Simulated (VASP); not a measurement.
All values below come from PBE GGA, VASP's PBE PAW potentials (set 64) (plane waves; VASP).

VASP input:

### INCAR
```
! general
SYSTEM  = Ba(110) slab
PREC    = Normal
ENCUT   = 400   ! plane-wave cut-off (eV)
LREAL   = .False.
LASPH   = .True.   ! aspherical one-centre terms

! electronic loop
EDIFF   = 1E-5   ! SCF stop (eV)
NELM    = 100
NELMIN  = 4
ALGO    = Normal   ! blocked Davidson
LMAXMIX = 4   ! l cut-off of mixed one-centre charges

! smearing
ISMEAR  = 1
SIGMA   = 0.1

! functional
GGA     = PE

! ions
IBRION  = 2
NSW     = 50   ! most ionic steps
ISIF    = 2
EDIFFG  = -0.03   ! ionic stop

! output
LWAVE   = .True.
LCHARG  = .False.

! other
LDIPOL  = .True.
IDIPOL  = 3
DIPOL   = 0.5 0.5 0.5
```

**POSCAR**
```
Ba(110) slab
1.0
  4.3536587045   0.0000000000   0.0000000000
 -1.4512192344   4.1046685080   0.0000000000
  0.0000000000   0.0000000000  25.6856698494
Ba
3
Direct
  0.5000000000   0.5000000000   0.3616060000
  0.0000000000   0.0000000000   0.5000000000
  0.5000000000   0.5000000000   0.6383940000
```

KPOINTS:
```
Automatic mesh
0
Gamma
7 7 1
0 0 0
```

POTCAR, in this order: Ba_sv (PBE.64 set). Program: vasp_std.

Output

### OUTCAR
```
 ion  position               nearest neighbor table
   1  0.500  0.500  0.362-   2 4.35   2 4.35
   2  0.000  0.000  0.500-   1 4.35   3 4.35   1 4.35   3 4.35
   3  0.500  0.500  0.638-   2 4.35   2 4.35
  LATTYP: Found a base centered orthorhombic cell.
 ALAT       =     5.0271720120
 B/A-ratio  =     1.4142134864
 C/A-ratio  =     5.1093676103
 Subroutine PRICEL returns:
 Original cell was already a primitive cell.
 Subroutine GETGRP returns: Found  8 space group operations
The static configuration has the point symmetry D_2h.
The dynamic configuration has the point symmetry D_2h.
 Subroutine INISYM returns: Found  8 space group operations
 Subroutine IBZKPT returns following result:
 Found     16 irreducible k-points:

 Following reciprocal coordinates:
            Coordinates               Weight
  0.000000  0.000000  0.000000      1.000000
  0.142857  0.000000  0.000000      4.000000
  0.285714  0.000000  0.000000      4.000000
  0.428571  0.000000  0.000000      4.000000
  0.142857  0.142857  0.000000      2.000000
  0.285714  0.142857  0.000000      4.000000
  0.428571  0.142857  0.000000      4.000000
 -0.428571  0.142857  0.000000      4.000000
 -0.285714  0.142857  0.000000      4.000000
 -0.142857  0.142857  0.000000      2.000000
  0.285714  0.285714  0.000000      2.000000
  0.428571  0.285714  0.000000      4.000000
 -0.428571  0.285714  0.000000      4.000000
 -0.285714  0.285714  0.000000      2.000000
  0.428571  0.428571  0.000000      2.000000
 -0.428571  0.428571  0.000000      2.000000
   k-points           NKPTS =     16   k-points in BZ     NKDIM =     16   number of bands    NBANDS=     19
   number of dos      NEDOS =    301   number of ions     NIONS =      3
   total plane-waves  NPLWV =  72576
   dimension x,y,z NGX =    24 NGY =   24 NGZ =  126
   dimension x,y,z NGXF=    48 NGYF=   48 NGZF=  252
...
```

OSZICAR:
```
       N       E                     dE             d eps       ncg     rms          rms(c)
DAV:   1     0.253490450288E+03    0.25349E+03   -0.98633E+03   704   0.924E+02
DAV:   2     0.233195493685E+02   -0.23017E+03   -0.22829E+03   880   0.219E+02
DAV:   3    -0.435130553624E+01   -0.27671E+02   -0.27474E+02   849   0.836E+01
DAV:   4    -0.591941202324E+01   -0.15681E+01   -0.15567E+01   989   0.170E+01
DAV:   5    -0.594781250591E+01   -0.28400E-01   -0.28195E-01   992   0.237E+00    0.327E+00
DAV:   6    -0.520888608478E+01    0.73893E+00   -0.31339E+00   876   0.640E+00    0.198E+00
DAV:   7    -0.508581980855E+01    0.12307E+00   -0.37797E-01   901   0.222E+00    0.105E+00
DAV:   8    -0.501673267485E+01    0.69087E-01   -0.29623E-01   898   0.161E+00    0.284E-01
DAV:   9    -0.501609499337E+01    0.63768E-03   -0.27865E-02  1069   0.506E-01    0.190E-01
DAV:  10    -0.501923106713E+01   -0.31361E-02   -0.19780E-02   813   0.458E-01    0.110E-01
DAV:  11    -0.501779641068E+01    0.14347E-02   -0.12808E-02   818   0.285E-01    0.896E-02
DAV:  12    -0.501885748391E+01   -0.10611E-02   -0.15843E-03   754   0.145E-01    0.343E-02
DAV:  13    -0.501936216344E+01   -0.50468E-03   -0.53789E-04   898   0.624E-02    0.221E-02
DAV:  14    -0.501989355399E+01   -0.53139E-03   -0.38624E-04   764   0.502E-02    0.118E-02
DAV:  15    -0.502005938616E+01   -0.16583E-03   -0.49925E-05   685   0.235E-02    0.811E-03
DAV:  16    -0.502015475444E+01   -0.95368E-04   -0.56910E-05   582   0.204E-02    0.308E-03
DAV:  17    -0.502017055651E+01   -0.15802E-04   -0.99300E-06   650   0.814E-03    0.161E-03
DAV:  18    -0.502018800199E+01   -0.17445E-04   -0.80331E-06   539   0.588E-03    0.108E-03
DAV:  19    -0.502019990863E+01   -0.11907E-04   -0.68267E-07   502   0.214E-03    0.646E-04
DAV:  20    -0.502021951825E+01   -0.19610E-04   -0.14850E-06   495   0.192E-03    0.431E-04
DAV:  21    -0.502022717952E+01   -0.76613E-05   -0.42326E-07   447   0.120E-03
   1 F= -.50202272E+01 E0= -.50198532E+01  d E =-.502023E+01
       N       E                     dE             d eps       ncg     rms          rms(c)
DAV:   1    -0.502044357830E+01   -0.22406E-03   -0.20896E-02   635   0.676E-01    0.220E-02
DAV:   2    -0.502047461475E+01   -0.31036E-04   -0.44209E-04   664   0.110E-01    0.806E-03
DAV:   3    -0.502047612328E+01   -0.15085E-05   -0.19875E-05   725   0.179E-02    0.350E-03
DAV:   4    -0.502047647592E+01   -0.35264E-06   -0.21130E-06   399   0.661E-03
   2 F= -.50204765E+01 E0= -.50201029E+01  d E =-.249296E-03
       N       E                     dE             d eps       ncg     rms          rms(c)
DAV:   1    -0.502087014829E+01   -0.39403E-03   -0.18785E-01   620   0.203E+00    0.659E-02
DAV:   2    -0.502114990947E+01   -0.27976E-03   -0.39780E-03   640   0.332E-01    0.244E-02
DAV:   3    -0.502116447029E+01   -0.14561E-04   -0.19444E-04   999   0.539E-02    0.108E-02
DAV:   4    -0.502116573555E+01   -0.12653E-05   -0.16427E-05   656   0.151E-02
   3 F= -.50211657E+01 E0= -.50207939E+01  d E =-.938556E-03
       N       E                     dE             d eps       ncg     rms          rms(c)
DAV:   1    -0.502113411358E+01    0.30357E-04   -0.75235E-01   611   0.406E+00    0.132E-01
DAV:   2    -0.502225843954E+01   -0.11243E-02   -0.15894E-02   628   0.666E-01    0.493E-02
DAV:   3    -0.502231553559E+01   -0.57096E-04   -0.77436E-04   988   0.108E-01    0.219E-02
DAV:   4    -0.502232063025E+01   -0.50947E-05   -0.69589E-05   884   0.306E-02
   4 F= -.50223206E+01 E0= -.50219505E+01  d E =-.209345E-02
       N       E                     dE             d eps       ncg     rms          rms(c)
DAV:   1    -0.501897115843E+01    0.33444E-02   -0.30147E+00   608   0.813E+00    0.264E-01
DAV:   2    -0.502349331112E+01   -0.45222E-02   -0.63679E-02   625   0.134E+00    0.983E-02
DAV:   3    -0.502372117633E+01   -0.22787E-03   -0.30820E-03   993   0.218E-01    0.442E-02
DAV:   4    -0.502373984089E+01   -0.18665E-04   -0.27366E-04   862   0.611E-02    0.236E-02
DAV:   5    -0.502373237595E+01    0.74649E-05   -0.57762E-05   643   0.249E-02
   5 F= -.50237324E+01 E0= -.50233484E+01  d E =-.350520E-02
```

File OUTCAR:
```
------------------------ aborting loop because EDIFF is reached ----------------------------------------
  FORCE on cell =-STRESS in cart. coord.  units (eV):
  Direction    XX          YY          ZZ          XY          YZ          ZX
  --------------------------------------------------------------------------------------
  Total        0.0359620     -0.1361474     -0.1233616     -0.2433996      0.0000000      0.0000000
  in kB        0.1255254     -0.4752222     -0.4305933     -0.8495856      0.0000000      0.0000000
  external PRESSURE =      -0.2600967 kB  Pullay stress =       0.0000000 kB
  volume of cell :      459.01
      direct lattice vectors                 reciprocal lattice vectors
     4.353658704  0.000000000  0.000000000     0.229691868  0.081208326  0.000000000
    -1.451219234  4.104668508  0.000000000     0.000000000  0.243625033  0.000000000
     0.000000000  0.000000000 25.685669849     0.000000000  0.000000000  0.038932214
 POSITION                                       TOTAL-FORCE (eV/Angst)
 -----------------------------------------------------------------------------------
      1.45122      2.05233      9.34214         0.000000      0.000000      0.012634
      0.00000      0.00000     12.84283        -0.000000      0.000000      0.000000
      1.45122      2.05233     16.34353         0.000000     -0.000000     -0.012634
 -----------------------------------------------------------------------------------
    total drift:                                0.000000     -0.000000      0.000000
  FREE ENERGIE OF THE ION-ELECTRON SYSTEM (eV)
  ---------------------------------------------------
  free  energy   TOTEN  =        -5.0237323759 eV

  energy  without entropy=       -5.0225805309  energy(sigma->0) =       -5.02334843

 reached required accuracy - stopping structural energy minimisation
```
(Selected blocks of OUTCAR.)

CONTCAR:
```
Ba(110) slab
   1.00000000000000
     4.3536587044999999    0.0000000000000000    0.0000000000000000
    -1.4512192343999999    4.1046685079999996    0.0000000000000000
     0.0000000000000000    0.0000000000000000   25.6856698494000000
  Ba
     3
Direct
     0.5000000000000000    0.5000000000000000    0.3637100832760343
     0.0000000000000000    0.0000000000000000    0.5000000000000000
     0.5000000000000000    0.5000000000000000    0.6362899167239656
```

The cell is a thin slab with vacuum, built from Ba (bcc): (110) face.
